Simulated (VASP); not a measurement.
VASP runs on Ti (hcp) share one base input (PBE GGA, plane waves, VASP's PBE PAW potentials (set 64)) and change the settings named in each case.

**INCAR**
```
ALGO = Normal
EDIFF = 1E-6
ENCUT = 400
GGA = PE
ISIF = 2
ISMEAR = 1
LASPH = .True.
LCHARG = .False.
LMAXMIX = 4
LREAL = .False.
LWAVE = .False.
NELM = 100
PREC = Accurate
SIGMA = 0.1
SYSTEM = Ti
```

KPOINTS:
```
Automatic mesh
0
Gamma
12 12 7
0 0 0
```

**POSCAR**
```
Ti
4.6580380
  0.3260703326  -0.5584864271   0.0000000000
  0.3260703326   0.5584864271   0.0000000000
  0.0000000000   0.0000000000   1.0000000000
Ti
2
Direct
  0.3333330000   0.6666670000   0.2500000000
  0.6818020000   0.3484680000   0.7500000000
```

POTCAR, in this order: Ti_sv (PBE.64 set). Program: vasp_std.

```json
[
 {"change": "base run", "E(σ→0) (eV/atom)": "-7.8047", "pressure (GPa)": "-6.50"},
 {"change": "IVDW = 13", "E(σ→0) (eV/atom)": "-7.9951", "pressure (GPa)": "-8.15"},
 {"change": "GGA = RE", "E(σ→0) (eV/atom)": "-7.4992", "pressure (GPa)": "(withheld)"},
 {"change": "IVDW = 12", "E(σ→0) (eV/atom)": "-8.3710", "pressure (GPa)": "-11.64"},
 {"change": "GGA = RP", "E(σ→0) (eV/atom)": "-7.4217", "pressure (GPa)": "(withheld)"}
]
```

What belongs in the gaps?

- GGA = RP, pressure (GPa): -3.67
- GGA = RE, pressure (GPa): -4.43

Energies of different potentials or functionals have different zeros.  The base run's pressure lies -0.68 GPa from that at 700 eV (Pulay error).

Left out are runs that ran out of time, are held back, or changed the cell or the kind of run, fixed moments of cells without a moment, rows past the twelfth, gaps on odd meshes, pressures of charged cells and columns that move by less than the noise.

The compound is Ti in the hcp structure. The cell was not relaxed at this level, it is distorted from the ideal structure.
